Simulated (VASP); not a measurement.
```xyz
2
Lattice="0.0000 3.1500 3.1500 3.1500 0.0000 3.1500 3.1500 3.1500 0.0000" Properties=species:S:1:pos:R:3 pbc="T T T"
Ca     0.0000     0.0000     0.0000
Te     3.1500     3.1500     3.1500
```

Calculation: PBEsol GGA, VASP's PBE PAW potentials (set 64) (plane waves; VASP 6.6.1). Numerical set-up: 400 eV cut-off, Gaussian smearing of 0.050 eV, potentials Ca_sv Te.

Unless said otherwise, spin-orbit coupling is left out, though it shifts the bands of the heavy elements here.

### Question
Give the energies of bands 6 to 11 at the high-symmetry points, in eV from the valence-band maximum.

### Answer

```
band     Γ      X      U      L      W
----  ----  -----  -----  -----  -----
6     0.00  -2.87  -2.58  -3.57  -2.29
7     0.00  -1.14  -2.33  -1.25  -2.29
8     0.00  -1.14  -1.26  -1.25  -1.89
9     2.88   1.35   2.47   3.59   3.62
10    2.88   3.43   4.36   4.47   3.62
11    2.88   4.08   4.69   4.49   3.88
```

The gap is indirect, 1.35 eV, from the valence maximum at Γ to the conduction minimum at X.

The compound is CaTe in the rock salt structure. It was relaxed first.
